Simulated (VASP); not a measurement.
# A VASP study of Fe2B (SCAN): structure first, properties next, part 2 of 10

What structure does Fe2B take at this level, and what are its properties? The start is a cell from a database of measured crystal structures.

VASP 6.6.1, plane waves and PAW; the level of theory is named at each step.

So far, largest spin moment in the PAW sphere (μB): step 2 (magnetic order: ferromagnetic) 2.48.

## 3. Magnetic order: antiferromagnetic within the cell

This step: SCAN, spin-polarised from an antiferromagnetic start; plane waves and PAW (Fe, B) (VASP 6.6.1).

Next, a pattern with opposite moments.

Input file INCAR:

```
SYSTEM = Fe2B
PREC = Accurate
ENCUT = 420
EDIFF = 1E-06
NELM = 100
ISMEAR = 1
SIGMA = 0.2
LREAL = .FALSE.
ALGO = Normal
METAGGA = SCAN
LASPH = .TRUE.
NBANDS = 28
ISPIN = 2
MAGMOM = 3 -3 3 -3 0 0
LMAXMIX = 4
LORBIT = 11
LWAVE = .FALSE.
LCHARG = .FALSE.
KPAR = 8
ISIF = 2
```

Input file POSCAR:

```
Fe2B
1.0
   -2.5545000000      2.5545000000      2.1245000000
    2.5545000000     -2.5545000000      2.1245000000
    2.5545000000      2.5545000000     -2.1245000000
Fe B
4 2
Direct
    0.6661000000      0.1661000000      0.8322000000
    0.1661000000      0.3339000000      0.5000000000
    0.3339000000      0.8339000000      0.1678000000
    0.8339000000      0.6661000000      0.5000000000
    0.2500000000      0.2500000000      0.0000000000
    0.7500000000      0.7500000000      0.0000000000
```

Input file KPOINTS:

```
Automatic mesh
0
Gamma
7 7 7
0 0 0
```

The projector-augmented-wave data sets are Fe and B (PBE family, release 64).

Command:

```bash
$ mpirun -np 8 vasp_std
```

Log:

```text
[banner, memory and clock lines left out]
running    8 mpi-ranks, on    1 nodes
 distrk:  each k-point on    1 cores,    8 groups
 distr:  one band on    1 cores,    1 groups

 POSCAR found type information on POSCAR FeB
 POSCAR found :  2 types and       6 ions
 [... a notice as in an earlier step ...]

 [... a notice as in an earlier step ...]

 LDA part: xc-table for (None), standard interpolation
 POSCAR, INCAR and KPOINTS ok, starting setup
 FFT: planning ... GRIDC
 FFT: planning ... GRID_SOFT
 FFT: planning ... GRID
 WAVECAR not read
 entering main loop
       N       E                     dE             d eps       ncg     rms          rms(c)
DAV:   1     0.220990035531E+03    0.22099E+03   -0.14515E+04  4480   0.147E+03
DAV:   2    -0.778692410961E+02   -0.29886E+03   -0.28735E+03  4480   0.359E+02
DAV:   3    -0.101058581455E+03   -0.23189E+02   -0.21852E+02  5140   0.124E+02
DAV:   4    -0.102205569132E+03   -0.11470E+01   -0.11299E+01  6224   0.262E+01
DAV:   5    -0.102229231102E+03   -0.23662E-01   -0.23635E-01  5776   0.374E+00    0.358E+01
DAV:   6    -0.929510659116E+02    0.92782E+01   -0.13210E+02  6172   0.165E+02    0.259E+01
DAV:   7    -0.876410851351E+02    0.53100E+01   -0.25248E+01  5224   0.777E+01    0.102E+01
DAV:   8    -0.880750524405E+02   -0.43397E+00   -0.25666E+00  5452   0.125E+01    0.375E+00
DAV:   9    -0.881206823108E+02   -0.45630E-01   -0.47567E-01  6136   0.664E+00    0.141E+00
DAV:  10    -0.881536362172E+02   -0.32954E-01   -0.12057E-01  5220   0.257E+00    0.489E-01
DAV:  11    -0.881569515866E+02   -0.33154E-02   -0.12002E-02  5496   0.119E+00    0.207E-01
DAV:  12    -0.881586680827E+02   -0.17165E-02   -0.20491E-03  5184   0.510E-01    0.800E-02
DAV:  13    -0.881579548066E+02    0.71328E-03   -0.23645E-04  6396   0.154E-01    0.369E-02
DAV:  14    -0.881575611285E+02    0.39368E-03   -0.83521E-05  6028   0.957E-02    0.217E-02
DAV:  15    -0.881576567586E+02   -0.95630E-04   -0.15609E-05  4928   0.448E-02    0.684E-03
DAV:  16    -0.881576548371E+02    0.19216E-05   -0.23118E-06  2828   0.215E-02    0.548E-03
DAV:  17    -0.881576911490E+02   -0.36312E-04   -0.10354E-06  2448   0.977E-03    0.277E-03
DAV:  18    -0.881576821405E+02    0.90085E-05   -0.42802E-07  2388   0.681E-03    0.127E-03
DAV:  19    -0.881576871774E+02   -0.50368E-05   -0.13935E-07  2364   0.431E-03    0.797E-04
DAV:  20    -0.881576888138E+02   -0.16364E-05   -0.56538E-08  2360   0.239E-03    0.293E-04
DAV:  21    -0.881576877997E+02    0.10141E-05   -0.20958E-08  2348   0.156E-03    0.274E-04
DAV:  22    -0.881576876612E+02    0.13852E-06   -0.80510E-09  2320   0.104E-03
   1 F= -.88157688E+02 E0= -.88157659E+02  d E =-.866277E-04  mag=     0.0000
```

The job ended after 88 s (8 MPI ranks of AMD EPYC 7R43, shared host; peak memory 1.6 GiB; 12 min of CPU time).

From OUTCAR (step 3):

```text
 Found     40 irreducible k-points:

   k-points           NKPTS =     40   k-points in BZ     NKDIM =     40   number of bands    NBANDS=     28

   NELECT =      38.0000    total number of electrons

 E-fermi :   6.9582

 spin component 1
 k-point     1 :       0.0000    0.0000    0.0000
  band No.  band energies     occupation
    ...
     15       5.9028      1.00000
     16       6.1931      1.00000
     17       6.3050      1.00002
     18       6.4680      1.00144
     19       6.4795      1.00184
     20       7.1722     -0.03098
     21       7.5722     -0.00006
     22       8.8793     -0.00000
     23       9.2698     -0.00000
     24       9.7253     -0.00000
    ...

 k-point     2 :       0.1429    0.0000    0.0000
  band No.  band energies     occupation
    ...
     15       5.8295      1.00000
     16       5.9004      1.00000
     17       6.1533      1.00000
     18       6.4930      1.00243
     19       6.8772      0.81343
     20       7.1482     -0.01918
     21       7.4987     -0.00045
     22       8.3621     -0.00000
     23       9.0714     -0.00000
     24       9.5266     -0.00000
    ...

 k-point     3 :       0.2857    0.0000    0.0000
  band No.  band energies     occupation
    ...
     15       5.6274      1.00000
     16       5.6890      1.00000
     17       5.9821      1.00000
     18       6.3367      1.00005
     19       6.9306      0.61540
     20       7.1438     -0.01595
     21       7.4911     -0.00054
     22       8.0018     -0.00000
     23       8.6713     -0.00000
     24       9.3642     -0.00000
    ...

 k-point     4 :       0.4286    0.0000    0.0000
  band No.  band energies     occupation
    ...
     16       5.6089      1.00000
     17       5.9518      1.00000
     18       6.1751      1.00000
     19       6.4376      1.00072
     20       6.7829      1.00706
     21       7.8428     -0.00000
     22       8.2565     -0.00000
     23       8.4336     -0.00000
     24       8.8017     -0.00000
     25       9.8319     -0.00000
    ...

  Total       -1.4278846     -1.4278846     -3.7416472      0.0000000     -0.0000000      0.0000000
  in kB      -41.2548639    -41.2548639   -108.1047749      0.0000000     -0.0000000      0.0000000
  external PRESSURE =     -63.5381676 kB  Pullay stress =       0.0000000 kB

 POSITION                                       TOTAL-FORCE (eV/Angst)
 -----------------------------------------------------------------------------------
      0.84860      3.40310      0.00000         0.412495      0.412495     -0.000000
      1.70590      0.84860      0.00000        -0.412495      0.412495      0.000000
      1.70590     -0.84860      2.12450        -0.412495     -0.412495      0.000000
      0.84860      1.70590      2.12450         0.412495     -0.412495      0.000000
      0.00000      0.00000      1.06225         0.000000     -0.000000      0.000000
      0.00000      0.00000      3.18675         0.000000      0.000000      0.000000
 -----------------------------------------------------------------------------------
    total drift:                                0.000000      0.000000      0.000000

  FREE ENERGIE OF THE ION-ELECTRON SYSTEM (eV)
  ---------------------------------------------------
  free  energy   TOTEN  =       -88.1576876612 eV

  energy  without entropy=      -88.1576010335  energy(sigma->0) =      -88.15765879

 total charge
# of ion       s       p       d       tot
------------------------------------------
    1        0.474   0.676   6.277   7.426
    2        0.474   0.676   6.277   7.426
    3        0.474   0.676   6.277   7.426
    4        0.474   0.676   6.277   7.426
    5        0.689   1.116   0.000   1.805
    6        0.689   1.116   0.000   1.805
--------------------------------------------------
tot          3.271   4.937  25.107  33.315

 magnetization (x)
# of ion       s       p       d       tot
------------------------------------------
    1        0.023   0.027   2.186   2.235
    2       -0.023  -0.027  -2.186  -2.235
    3        0.023   0.027   2.186   2.235
    4       -0.023  -0.027  -2.186  -2.235
    5        0.000   0.000   0.000   0.000
    6        0.000   0.000   0.000   0.000
--------------------------------------------------
tot          0.000   0.000   0.000   0.000

[... 8 parts as in an earlier step ...]

[... 9 further parts left out ...]
```

At this level the cell is under a tension of 6.4 GPa, so at these settings it is away from equilibrium.

Numbers from this step:

```yaml
bands: 28
free_energy_toten: -88.1577 eV
fermi_energy: 6.958 eV
pressure: -6.354 GPa
```

Spin moment in the PAW sphere by atom:

```csv
atom,spin moment in the PAW sphere (μB)
Fe1,2.23
Fe2,-2.23
Fe3,2.23
Fe4,-2.23
B5,0.00
B6,0.00
```

Force by atom:

```csv
atom,x (eV/Å),y (eV/Å),z (eV/Å),size
Fe1,0.412,0.412,0.000,0.583
Fe2,-0.412,0.412,0.000,0.583
Fe3,-0.412,-0.412,0.000,0.583
Fe4,0.412,-0.412,0.000,0.583
B5,0.000,0.000,0.000,0.000
B6,0.000,0.000,0.000,0.000
```

The energy lies +145.8 meV an atom from the first pattern. The run ends antiferromagnetic with a largest moment of 2.23 μB, and the mesh shows no gap.

## 4. Magnetic order: antiferromagnetic, q = (0, 0, 1/2)

System of this step: Fe2B. The structure is tetragonal, space group I4/mcm (No. 140). Conventional cell: a = 5.109 Å, b = 5.109 Å, c = 4.249 Å, α = 90.00°, β = 90.00°, γ = 90.00°. Fe has 4 B at 2.18 Å and 1 Fe at 2.40 Å nearest. Nearest to Fe lie 4 B at 2.18 Å and 1 Fe at 2.40 Å. B has 2 B at 2.12 Å and 8 Fe at 2.18 Å nearest. Farther neighbours are not listed.

Next, a pattern with opposite moments, which needs a doubled cell; q is given in the reciprocal vectors of the primitive cell.

Edit INCAR of step 3 so:

```diff
@@ -11,5 +11,5 @@
 LASPH = .TRUE.
-NBANDS = 28
+NBANDS = 56
 ISPIN = 2
-MAGMOM = 3 -3 3 -3 0 0
+MAGMOM = 3 -3 3 -3 3 -3 3 -3 0 0 0 0
 LMAXMIX = 4
```

Input file POSCAR:

```
Fe2B
1.0
   -2.5545000000      2.5545000000      2.1245000000
    2.5545000000     -2.5545000000      2.1245000000
    5.1090000000      5.1090000000     -4.2490000000
Fe B
8 4
Direct
    0.6661000000      0.1661000000      0.4161000000
    0.6661000000      0.1661000000      0.9161000000
    0.1661000000      0.3339000000      0.2500000000
    0.1661000000      0.3339000000      0.7500000000
    0.3339000000      0.8339000000      0.0839000000
    0.3339000000      0.8339000000      0.5839000000
    0.8339000000      0.6661000000      0.2500000000
    0.8339000000      0.6661000000      0.7500000000
    0.2500000000      0.2500000000      0.0000000000
    0.2500000000      0.2500000000      0.5000000000
    0.7500000000      0.7500000000      0.0000000000
    0.7500000000      0.7500000000      0.5000000000
```

KPOINTS is that of step 3.

Command:

```bash
$ mpirun -np 8 vasp_std
```

Log:

```text
[banner, memory and clock lines left out]
running    8 mpi-ranks, on    1 nodes
 distrk:  each k-point on    1 cores,    8 groups
 distr:  one band on    1 cores,    1 groups

 POSCAR found type information on POSCAR FeB
 POSCAR found :  2 types and      12 ions
 [... a notice as in an earlier step ...]

 [... a notice as in an earlier step ...]

 LDA part: xc-table for (None), standard interpolation
 POSCAR, INCAR and KPOINTS ok, starting setup
 FFT: planning ... GRIDC
 FFT: planning ... GRID_SOFT
 FFT: planning ... GRID
 WAVECAR not read
 entering main loop
       N       E                     dE             d eps       ncg     rms          rms(c)
DAV:   1     0.537004995428E+03    0.53700E+03   -0.27759E+04 14336   0.150E+03
DAV:   2    -0.127827134061E+03   -0.66483E+03   -0.63034E+03 14336   0.382E+02
DAV:   3    -0.199619555185E+03   -0.71792E+02   -0.65045E+02 15768   0.157E+02
DAV:   4    -0.204047763893E+03   -0.44282E+01   -0.43304E+01 20888   0.375E+01
DAV:   5    -0.204143033987E+03   -0.95270E-01   -0.95104E-01 19624   0.643E+00    0.507E+01
DAV:   6    -0.185788240806E+03    0.18355E+02   -0.25512E+02 19168   0.165E+02    0.403E+01
DAV:   7    -0.180341440140E+03    0.54468E+01   -0.63109E+01 18024   0.121E+02    0.378E+01
DAV:   8    -0.178853369606E+03    0.14881E+01   -0.51481E+01 17384   0.114E+02    0.263E+01
DAV:   9    -0.176757575367E+03    0.20958E+01   -0.19296E+01 17608   0.642E+01    0.971E+00
DAV:  10    -0.176710241073E+03    0.47334E-01   -0.39635E+00 17512   0.274E+01    0.442E+00
DAV:  11    -0.176711414203E+03   -0.11731E-02   -0.92239E-01 19016   0.114E+01    0.239E+00
DAV:  12    -0.176746907073E+03   -0.35493E-01   -0.21808E-01 21088   0.429E+00    0.138E+00
DAV:  13    -0.176765107295E+03   -0.18200E-01   -0.43532E-02 22528   0.201E+00    0.739E-01
DAV:  14    -0.176776912901E+03   -0.11806E-01   -0.24614E-02 16552   0.133E+00    0.389E-01
DAV:  15    -0.176775861483E+03    0.10514E-02   -0.42096E-03 18104   0.672E-01    0.183E-01
DAV:  16    -0.176775558948E+03    0.30253E-03   -0.13016E-03 22120   0.305E-01    0.108E-01
DAV:  17    -0.176774630118E+03    0.92883E-03   -0.63632E-04 20552   0.206E-01    0.518E-02
DAV:  18    -0.176774210178E+03    0.41994E-03   -0.14731E-04 18640   0.794E-02    0.309E-02
DAV:  19    -0.176774249288E+03   -0.39110E-04   -0.30419E-05 16840   0.434E-02    0.250E-02
DAV:  20    -0.176774478120E+03   -0.22883E-03   -0.18723E-05 23064   0.587E-02    0.134E-02
DAV:  21    -0.176774540839E+03   -0.62719E-04   -0.83045E-06 17136   0.264E-02    0.631E-03
DAV:  22    -0.176774503355E+03    0.37484E-04   -0.16293E-06  9824   0.124E-02    0.547E-03
DAV:  23    -0.176774522474E+03   -0.19119E-04   -0.41867E-07  8176   0.920E-03    0.344E-03
DAV:  24    -0.176774541413E+03   -0.18939E-04   -0.25994E-07  8112   0.441E-03    0.243E-03
DAV:  25    -0.176774544117E+03   -0.27044E-05   -0.14095E-07  8032   0.323E-03    0.173E-03
DAV:  26    -0.176774545252E+03   -0.11345E-05   -0.67468E-08  7976   0.267E-03    0.766E-04
DAV:  27    -0.176774545611E+03   -0.35906E-06   -0.53825E-08  7904   0.158E-03
   1 F= -.17677455E+03 E0= -.17677431E+03  d E =-.694419E-03  mag=     0.0000
```

Run time: 10 min. Hardware: 8 MPI ranks; peak memory 4.3 GiB; 80 min of CPU time.

From OUTCAR (step 4):

```text
  LATTYP: Found a base centered orthorhombic cell.
 ALAT       =     4.2490000000
 B/A-ratio  =     1.7004511862
 C/A-ratio  =     1.7004511862

 Subroutine GETGRP returns: Found  8 space group operations
 (whereof  4 operations were pure point group operations)

The static configuration has the point symmetry C_2h.
 The point group associated with its full space group is D_2h.

 Found     64 irreducible k-points:

   k-points           NKPTS =     64   k-points in BZ     NKDIM =     64   number of bands    NBANDS=     56

   dimension x,y,z NGX =    28 NGY =   28 NGZ =   56
   dimension x,y,z NGXF=    56 NGYF=   56 NGZF=  112

   ENCUT  =  420.0 eV  30.87 Ry    5.56 a.u.   7.00  7.00 14.01*2*pi/ulx,y,z

   NELECT =      76.0000    total number of electrons

 E-fermi :   7.0086

 spin component 1
 k-point     1 :       0.0000    0.0000    0.0000
  band No.  band energies     occupation
    ...
     32       5.9653      1.00000
     33       6.6130      1.00858
     34       6.7084      1.02759
     35       6.8042      1.02729
     36       6.9084      0.87080
     37       7.0646      0.27337
     38       7.0903      0.18437
     39       7.1052      0.13952
     40       7.1535      0.03195
     41       7.5855     -0.00018
    ...

 k-point     2 :       0.1429    0.0000    0.0000
  band No.  band energies     occupation
    ...
     33       6.3265      1.00001
     34       6.4987      1.00092
     35       6.6244      1.01022
     36       6.7078      1.02746
     37       6.9608      0.69601
     38       7.0992      0.15684
     39       7.2240     -0.03136
     40       7.2588     -0.03536
     41       7.4687     -0.00269
     42       7.7119     -0.00000
    ...

 k-point     3 :       0.2857    0.0000    0.0000
  band No.  band energies     occupation
    ...
     34       6.0266      1.00000
     35       6.3403      1.00001
     36       6.4467      1.00026
     37       6.7122      1.02844
     38       6.9742      0.64353
     39       7.1923     -0.01445
     40       7.3988     -0.00934
     41       7.5883     -0.00016
     42       7.8458     -0.00000
     43       8.2233     -0.00000
    ...

 k-point     4 :       0.4286    0.0000    0.0000
  band No.  band energies     occupation
    ...
     34       5.9259      1.00000
     35       6.0841      1.00000
     36       6.2359      1.00000
     37       6.4081      1.00009
     38       6.8077      1.02562
     39       7.3636     -0.01541
     40       7.4341     -0.00519
     41       7.6112     -0.00009
     42       7.8538     -0.00000
     43       7.9193     -0.00000
    ...

  Total       -3.3326098     -3.3326098     -2.3296401     -2.5375422      0.0000000      0.0000000
  in kB      -48.1433730    -48.1433730    -33.6543246    -36.6577086      0.0000000      0.0000000
  external PRESSURE =     -43.3136902 kB  Pullay stress =       0.0000000 kB

  energy-cutoff  :      420.00
  volume of cell :      110.91
      direct lattice vectors                 reciprocal lattice vectors
    -2.554500000  2.554500000  2.124500000     0.000000000  0.195733020  0.235349494
     2.554500000 -2.554500000  2.124500000     0.195733020  0.000000000  0.235349494
     5.109000000  5.109000000 -4.249000000     0.097866510  0.097866510  0.000000000

 POSITION                                       TOTAL-FORCE (eV/Angst)
 -----------------------------------------------------------------------------------
      0.84860      3.40310      0.00000        -0.511782     -0.511782      0.000000
      3.40310      5.95760     -2.12450        -0.511782     -0.511782     -0.000000
      1.70590      0.84860      0.00000         0.083972     -0.083972      0.000000
      4.26040      3.40310     -2.12450         0.083972     -0.083972      0.000000
      1.70590     -0.84860      2.12450         0.511782      0.511782      0.000000
      4.26040      1.70590     -0.00000         0.511782      0.511782     -0.000000
      0.84860      1.70590      2.12450        -0.083972      0.083972      0.000000
      3.40310      4.26040      0.00000        -0.083972      0.083972      0.000000
      0.00000      0.00000      1.06225         0.000000      0.000000      0.000000
      2.55450      2.55450     -1.06225         0.000000      0.000000      0.000000
      0.00000      0.00000      3.18675         0.000000      0.000000      0.000000
      2.55450      2.55450      1.06225         0.000000      0.000000      0.000000
 -----------------------------------------------------------------------------------
    total drift:                                0.000000      0.000000     -0.000000

  FREE ENERGIE OF THE ION-ELECTRON SYSTEM (eV)
  ---------------------------------------------------
  free  energy   TOTEN  =      -176.7745456108 eV

  energy  without entropy=     -176.7738511917  energy(sigma->0) =     -176.77431414

 total charge
# of ion       s       p       d       tot
------------------------------------------
    1        0.475   0.683   6.264   7.422
    2        0.475   0.683   6.264   7.422
    3        0.471   0.676   6.276   7.423
    4        0.471   0.676   6.276   7.423
    5        0.475   0.683   6.264   7.422
    6        0.475   0.683   6.264   7.422
    7        0.471   0.676   6.276   7.423
    8        0.471   0.676   6.276   7.423
    9        0.680   1.130   0.000   1.810
   10        0.680   1.130   0.000   1.810
   11        0.680   1.130   0.000   1.810
   12        0.680   1.130   0.000   1.810
--------------------------------------------------
tot          6.506   9.956  50.160  66.622

 magnetization (x)
# of ion       s       p       d       tot
------------------------------------------
    1        0.025   0.004   2.334   2.362
    2       -0.025  -0.004  -2.334  -2.362
    3        0.015  -0.015   2.480   2.481
    4       -0.015   0.015  -2.480  -2.481
    5        0.025   0.004   2.334   2.362
    6       -0.025  -0.004  -2.334  -2.362
    7        0.015  -0.015   2.480   2.481
    8       -0.015   0.015  -2.480  -2.481
    9        0.000   0.000   0.000   0.000
   10        0.000   0.000   0.000   0.000
   11        0.000   0.000   0.000   0.000
   12        0.000   0.000   0.000   0.000
--------------------------------------------------
tot         -0.000   0.000  -0.000  -0.000

[... 6 further parts left out ...]
```

At this level the cell is under a tension of 4.3 GPa, so at these settings it is away from equilibrium.

This step gave:

```
SCF cycles              : 27
electrons               : 76
bands                   : 56
irreducible k-points    : 64
symmetry operations     : 8
free energy (TOTEN)     : -176.7745 eV
energy at zero smearing : -176.7743 eV
Fermi energy            : 7.009 eV
pressure                : -4.331 GPa
```

Spin moment in the PAW sphere by atom:

```csv
atom,spin moment in the PAW sphere (μB)
Fe1,2.36
Fe2,-2.36
Fe3,2.48
Fe4,-2.48
Fe5,2.36
Fe6,-2.36
Fe7,2.48
Fe8,-2.48
B9,0.00
B10,0.00
B11,0.00
B12,0.00
```

Force by atom:

```csv
atom,x (eV/Å),y (eV/Å),z (eV/Å),size
Fe1,-0.512,-0.512,0.000,0.724
Fe2,-0.512,-0.512,0.000,0.724
Fe3,0.084,-0.084,0.000,0.119
Fe4,0.084,-0.084,0.000,0.119
Fe5,0.512,0.512,0.000,0.724
Fe6,0.512,0.512,0.000,0.724
Fe7,-0.084,0.084,0.000,0.119
Fe8,-0.084,0.084,0.000,0.119
B9,0.000,0.000,0.000,0.000
B10,0.000,0.000,0.000,0.000
B11,0.000,0.000,0.000,0.000
B12,0.000,0.000,0.000,0.000
```

The energy lies +107.6 meV an atom from the first pattern. The run ends antiferromagnetic with a largest moment of 2.48 μB, and the mesh shows no gap.

(Part 2 of 10 ends here.)

[Lines on the potential files, build, host, timing and source positions are cut from VASP's logs without a mark.]

[Logs are printed without paths, hosts, clocks, repeated set-up lines and the standing remarks that a program may print on its own settings, such as how far it seeks lower states.]

[Hosts, paths, dates, database ids (printed as entryN), source tags and the programs' standing remarks are cut or masked in the printed files.]

[A measured line is paired with the nearest computed mode of its activity, which favours agreement.]

[In band tables of VASP the shares of atoms and orbitals are scaled to a sum of 1 inside the atoms' spheres.]
